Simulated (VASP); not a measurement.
# LiLuSe2 (CuAu-ordered zincblende type (invented)) (Pmm2) in VASP: notebook

LiLuSe2 (CuAu-ordered zincblende type (invented)) is run at these levels: PBE; tasks: single point, relaxation of the atoms.

Program: VASP 6.6.1. These are calculated values, not measurements. Logs are shortened: lines on timing, memory, paths and dates and some standing lists are left out, and cuts for length are marked.

## 1. The cell of the first run

Symmetry: Pmm2, No. 25, orthorhombic system. The conventional cell has a = 4.333 Å, b = 4.355 Å, c = 6.021 Å, α = 90.00°, β = 90.00°, γ = 90.00°. Within 3.4 Å of Li (site symmetry mm2) lie 4 Se at 2.60 to 2.61 Å. Within 3.5 Å of Lu (site symmetry mm2) lie 4 Se at 2.68 Å. Within 3.4 Å of Se (site symmetry mm2) lie 2 Li at 2.61 Å and 2 Lu at 2.68 Å. Se (site symmetry mm2) has 2 Li at 2.60 Å and 2 Lu at 2.68 Å within 3.4 Å.

## 2. Single point, PBE (strain xx of -0.005, then relaxed in part)

Input file INCAR:

```
SYSTEM = LiLuSe2
PREC = Accurate
ENCUT = 520
EDIFF = 1E-7
ISMEAR = 0
SIGMA = 0.01
LREAL = .False.
LASPH = .True.
NELM = 100
ALGO = Normal
ISIF = 2
LWAVE = .False.
LCHARG = .True.
GGA = PE
LELF = .True.
LVHAR = .True.
NBANDS = 28
```

Input file KPOINTS:

```
regular mesh
0
Gamma
  4 4 4
  0 0 0
```

Input file POSCAR:

```
LiLuSe2
1.0
    4.3330439621      0.0000000000      0.0000000000
    0.0000000000      4.3548180524      0.0000000000
    0.0000000000      0.0000000000      6.0208411233
Li Lu Se
1 1 2
Direct
    0.0000000000      0.0000000000      0.0005273952
    0.5000000000      0.5000000000      0.5005106319
    0.0000000000      0.5000000000      0.2385037219
    0.5000000000      0.0000000000      0.7604582510
```

Potentials or basis: VASP PAW PBE potentials, release 64 (Li_sv, Lu, Se).

The run is started by

```console
cat potpaw_PBE.64/Li_sv/POTCAR potpaw_PBE.64/Lu/POTCAR potpaw_PBE.64/Se/POTCAR > POTCAR
mpirun -np 1 vasp_std > vasp.out
```

OUTCAR:

```text
SYSTEM = LiLuSe2
   PREC = Accurate
   ENCUT = 520
   EDIFF = 1E-7
   ISMEAR = 0
   LREAL = .False.
   LASPH = .True.
   NELM = 100
   ISIF = 2
   GGA = PE

 ion  position               nearest neighbor table
   1  0.000  0.000  0.001-   4 2.60   4 2.60   3 2.61   3 2.61
   2  0.500  0.500  0.501-   3 2.68   3 2.68   4 2.68   4 2.68
   3  0.000  0.500  0.239-   1 2.61   1 2.61   2 2.68   2 2.68
   4  0.500  0.000  0.760-   1 2.60   1 2.60   2 2.68   2 2.68

  LATTYP: Found a simple orthorhombic cell.
 ALAT       =     4.3330439621
 B/A-ratio  =     1.0050251256
 C/A-ratio  =     1.3895176638

  Lattice vectors:

 A1 = (   4.3330439621,   0.0000000000,   0.0000000000)
 A2 = (   0.0000000000,   4.3548180524,   0.0000000000)
 A3 = (   0.0000000000,   0.0000000000,   6.0208411233)

Analysis of symmetry for initial positions (statically):
=====================================================================
 Subroutine PRICEL returns:
 Original cell was already a primitive cell.

 Routine SETGRP: Setting up the symmetry group for a
 simple orthorhombic supercell.

 Subroutine GETGRP returns: Found  4 space group operations
 (whereof  4 operations were pure point group operations)
 out of a pool of  8 trial point group operations.

The static configuration has the point symmetry C_2v.

Analysis of symmetry for dynamics (positions and initial velocities):
=====================================================================
 Subroutine PRICEL returns:
 Original cell was already a primitive cell.

 Routine SETGRP: Setting up the symmetry group for a
 simple orthorhombic supercell.

 Subroutine GETGRP returns: Found  4 space group operations
 (whereof  4 operations were pure point group operations)
 out of a pool of  8 trial point group operations.

The dynamic configuration has the point symmetry C_2v.

 Subroutine INISYM returns: Found  4 space group operations
 (whereof  4 operations are pure point group operations),
 and found     1 'primitive' translations

----------------------------------------------------------------------------------------

                                     Primitive cell

  volume of cell :     113.6110

  direct lattice vectors                    reciprocal lattice vectors
     4.333043962  0.000000000  0.000000000     0.230784642  0.000000000  0.000000000
     0.000000000  4.354818052  0.000000000     0.000000000  0.229630719  0.000000000
[... 82 lines left out ...]
   ICHARG =      2    charge: 1-file 2-atom 10-const
   ISPIN  =      1    spin polarized calculation?
   LNONCOLLINEAR =      F non collinear calculations
   LSORBIT =      F    spin-orbit coupling
   LASPH  =      T    aspherical Exc in radial PAW
   ENCUT  =  520.0 eV  38.22 Ry    6.18 a.u.   8.06  8.10 11.19*2*pi/ulx,y,z
   NELM   =    100;   NELMIN=  2; NELMDL= -5     # of ELM steps
   EDIFF  = 0.1E-06   stopping-criterion for ELM
   LREAL  =      F    real-space projection
   EDIFFG = 0.1E-05   stopping-criterion for IOM
   NSW    =      0    number of steps for IOM
   IBRION =     -1    ionic relax: 0-MD 1-quasi-New 2-CG
   NFREE  =      0    steps in history (QN), initial steepest desc. (CG)
   ISIF   =      2    stress and relaxation
   ISYM   =      2    0-nonsym 1-usesym 2-fastsym
   POTIM  = 0.5000    time-step for ionic-motion
   TEBEG  =    0.0;   TEEND  =   0.0 temperature during run
   PSTRESS=    0.0 pullay stress
   NELECT =      40.0000    total number of electrons
   NUPDOWN=      -1.0000    fix difference up-down
   EMIN   =  10.00;   EMAX   =-10.00  energy-range for DOS
   EFERMI =   0.00;   METHOD = LEGACY
   ISMEAR =     0;   SIGMA  =   0.01  broadening in eV -4-tet -1-fermi 0-gaus
   EFERMI_NEDOS =   21; number of points for ismear=-14 and -15
   IALGO  =     38    algorithm
   IMIX   =      4    mixing-type and parameters
     AMIX     =   0.40;   BMIX     =  1.00
     AMIX_MAG =   1.60;   BMIX_MAG =  1.00
  volume/ion in A,a.u.               =      28.40       191.67
  Fermi-wavevector in a.u.,A,eV,Ry     =   1.155992  2.184508 18.181696  1.336317
  Thomas-Fermi vector in A             =   2.292616
   LORBIT       =      0    0 simple, 1 ext, 2 COOP (PROOUT), +10 PAW based schemes
   GGA     = PE    functional components
   LHFCALC =     F    Hartree Fock is set to
   AEXX    =    0.0000 exact exchange contribution
   IVDW    =     0    specifies the selected vdW correction
   LEPSILON=     F    determine dielectric tensor
   LRPA    =     F    only Hartree local field effects (RPA)
 non-spin polarized calculation
 Gauss-broadening in eV      SIGMA  =   0.01
  energy-cutoff  :      520.00
  volume of cell :      113.61
 maximum number of plane-waves:      3088
   NGX = 17   NGY = 17   NGZ = 23

 number of electron      40.0000028 magnetization

 Free energy of the ion-electron system (eV)
  ---------------------------------------------------
  ext. energy  EPLUGINS =         0.00000000
  ---------------------------------------------------
  free energy    TOTEN  =       -19.28321381 eV

  energy without entropy =      -19.28321381  energy(sigma->0) =      -19.28321381

 E-fermi :   0.0940     XC(G=0):  -8.3135

 val. band max:       -0.0003100781   @ k =   0.0000   0.0000   0.5000
 cond. band min:       2.9221670216   @ k =   0.5000   0.5000   0.0000
 fundamental gap:      2.9224770997
 Fermi energy:         0.0940164430

 k-point     1 :       0.0000    0.0000    0.0000
  band No.  band energies     occupation
      1     -55.0918      2.00000
      2     -44.4128      2.00000
      3     -25.8185      2.00000
      4     -25.7605      2.00000
      5     -25.7588      2.00000
      6     -11.2248      2.00000
[... 733 lines left out ...]
     27       7.2745      0.00000
     28       8.5646      0.00000

 [... further k-points ...]
[... 5 lines left out ...]
  --------------------------------------------------------------------------------------
  -------------------------------------------------------------------------------------
  Total        0.2863716      0.1781725      0.1675909      0.0000000      0.0000000      0.0000000
  in kB        4.0385013      2.5126445      2.3634189      0.0000000      0.0000000      0.0000000
  external PRESSURE =       2.9715216 kB  Pullay stress =       0.0000000 kB

 VOLUME and BASIS-vectors are now :
 -----------------------------------------------------------------------------
  energy-cutoff  :      520.00
  volume of cell :      113.61
      direct lattice vectors                 reciprocal lattice vectors
     4.333043962  0.000000000  0.000000000     0.230784642  0.000000000  0.000000000
     0.000000000  4.354818052  0.000000000     0.000000000  0.229630719  0.000000000
     0.000000000  0.000000000  6.020841123     0.000000000  0.000000000  0.166089751

 POSITION                                       TOTAL-FORCE (eV/Angst)
 -----------------------------------------------------------------------------------
      0.00000      0.00000      0.00318         0.000000      0.000000     -0.001327
      2.16652      2.17741      3.01349         0.000000      0.000000      0.001830
      0.00000      2.17741      1.43599         0.000000      0.000000     -0.030755
      2.16652      0.00000      4.57860         0.000000      0.000000      0.030252
 -----------------------------------------------------------------------------------
    total drift:                                0.000000      0.000000     -0.000457

  FREE ENERGIE OF THE ION-ELECTRON SYSTEM (eV)
  ---------------------------------------------------
  free  energy   TOTEN  =       -19.2832138125 eV

  energy  without entropy=      -19.2832138125  energy(sigma->0) =      -19.28321381
```

stdout:

```text
POSCAR found type information on POSCAR LiLuSe
 POSCAR found :  3 types and       4 ions
 scaLAPACK will be used
 LDA part: xc-table for (Slater+PW92), standard interpolation
 POSCAR, INCAR and KPOINTS ok, starting setup
 FFT: planning ... GRIDC
 FFT: planning ... GRID_SOFT
 FFT: planning ... GRID
 WAVECAR not read
 entering main loop
```

It took 82 s on 1 thread of Intel Xeon 6975P-C, shared host; peak memory 0.28 GiB.

What came out:

| Item | Value |
| --- | --- |
| Free energy | -19.2832 eV |
| Largest force | 0.031 eV/Å |
| Band gap on the k mesh | 2.92 eV, indirect (least direct gap 3.35 eV) |

Forces in eV/Å, atoms in the order of the input:
```
Li   0.000  0.000 -0.001
Lu   0.000  0.000  0.002
Se   0.000  0.000 -0.031
Se   0.000  0.000  0.030
```

Levels at points of the mesh, in eV from the valence-band top:
```csv
k point,band 18,band 19,band 20,band 21,band 22,band 23
"(0.00, 0.00, 0.00)",-0.60,-0.28,-0.25,3.13,3.39,3.87
"(0.50, 0.00, 0.00)",-0.83,-0.67,-0.29,4.16,4.46,4.63
"(0.00, 0.50, 0.00)",-0.82,-0.67,-0.26,4.12,4.42,4.66
"(0.50, 0.50, 0.00)",-0.67,-0.65,-0.51,2.92,2.92,4.11
"(0.00, 0.00, 0.50)",-1.15,-0.03,0.00,3.44,4.59,4.67
"(0.50, 0.00, 0.50)",-0.76,-0.24,-0.19,4.23,4.37,4.57
"(0.00, 0.50, 0.50)",-0.76,-0.22,-0.17,4.27,4.31,4.57
"(0.50, 0.50, 0.50)",-1.06,-0.77,-0.76,3.29,3.30,4.74
```

Caveat: the cell differs from its parent crystal (strain xx of -0.005, then relaxed in part); the cutoff is under 1.25 times the usual one of these potentials, so pressure, stress and relaxed cells hold a basis-set (Pulay) error; spin-orbit coupling is left out, which moves the levels of the heavy elements. A k mesh can miss the band edges.

## 3. Relaxation of the atoms, PBE (strain xx of -0.005)

Input file INCAR:

```
  ALGO = Normal
  EDIFF = 1E-6
  EDIFFG = -0.002
  ENCUT = 520
  GGA = PE
  IBRION = 2
  ISIF = 2
  ISMEAR = 0
  LASPH = True
  LCHARG = False
  LREAL = False
  LWAVE = False
  NELM = 100
  NSW = 50
  PREC = Accurate
  SIGMA = 0.01
```

Input file KPOINTS:

```
k-points
0
Gamma
  4 4 4
```

Input file POSCAR:

```
LiLuSe2
1.0
    4.3330439621      0.0000000000      0.0000000000
    0.0000000000      4.3548180524      0.0000000000
    0.0000000000      0.0000000000      6.0208411233
Li Lu Se
1 1 2
Direct
    0.0000000000      0.0000000000      0.0000000000
    0.5000000000      0.5000000000      0.5000000000
    0.0000000000      0.5000000000      0.2396181937
    0.5000000000      0.0000000000      0.7603818063
```

Potentials or basis: VASP PAW PBE potentials, release 64 (Li_sv, Lu, Se).

The run is started by

```console
cat potpaw_PBE.64/Li_sv/POTCAR potpaw_PBE.64/Lu/POTCAR potpaw_PBE.64/Se/POTCAR > POTCAR
mpirun -np 1 vasp_std > vasp.out
```

It took 3.4 min on 1 thread of Intel Xeon 6975P-C, shared host; peak memory 0.27 GiB.

Results (log left out):

- Free energy: -19.2833 eV
- Energy gained by relaxing: 0.2 meV/atom
- Ionic steps: 8
- Band gap on the k mesh: 2.92 eV, indirect (least direct gap 3.34 eV)

Step by step:
| step | energy change (eV) | largest force (eV/Å) | pressure (GPa) |
| --- | --- | --- | --- |
| 1 | 0.0000 | 0.0903 | 0.37 |
| 2 | -0.0004 | 0.0469 | 0.30 |
| 3 | -0.0005 | 0.0358 | 0.25 |
| 4 | -0.0006 | 0.0294 | 0.25 |
| 5 | -0.0006 | 0.0133 | 0.26 |
| 6 | -0.0006 | 0.0043 | 0.24 |
| 7 | -0.0006 | 0.0031 | 0.22 |
| 8 | -0.0006 | 0.0017 | 0.23 |

Final structure:
```
Li Lu Se
1.0
     4.33304    0.00000    0.00000
     0.00000    4.35482    0.00000
     0.00000    0.00000    6.02084
Li Lu Se
1 1 2
Direct
  0.00000 0.00000 0.00037
  0.50000 0.50000 0.50055
  0.00000 0.50000 0.23787
  0.50000 0.00000 0.76122
```

Levels at points of the mesh, in eV from the valence-band top:
| k point | band 17 | band 18 | band 19 | band 20 | band 21 | band 22 | band 23 | band 24 |
| --- | --- | --- | --- | --- | --- | --- | --- | --- |
| (0.00, 0.00, 0.00) | -0.97 | -0.59 | -0.28 | -0.25 | 3.12 | 3.38 | 3.86 | 4.56 |
| (0.50, 0.00, 0.00) | -1.42 | -0.83 | -0.67 | -0.29 | 4.15 | 4.46 | 4.62 | 4.65 |
| (0.00, 0.50, 0.00) | -1.43 | -0.82 | -0.67 | -0.27 | 4.11 | 4.42 | 4.66 | 4.66 |
| (0.50, 0.50, 0.00) | -0.67 | -0.66 | -0.65 | -0.51 | 2.92 | 2.93 | 4.10 | 4.43 |
| (0.00, 0.00, 0.50) | -1.18 | -1.15 | -0.03 | 0.00 | 3.44 | 4.59 | 4.65 | 5.05 |
| (0.50, 0.00, 0.50) | -0.87 | -0.75 | -0.24 | -0.19 | 4.22 | 4.36 | 4.56 | 4.92 |
| (0.00, 0.50, 0.50) | -0.86 | -0.75 | -0.22 | -0.17 | 4.26 | 4.31 | 4.56 | 4.93 |
| (0.50, 0.50, 0.50) | -1.37 | -1.06 | -0.77 | -0.76 | 3.28 | 3.30 | 4.74 | 4.79 |

Caveat: the cell differs from its parent crystal (strain xx of -0.005); the cutoff is under 1.25 times the usual one of these potentials, so pressure, stress and relaxed cells hold a basis-set (Pulay) error; spin-orbit coupling is left out, which moves the levels of the heavy elements. A k mesh can miss the band edges.
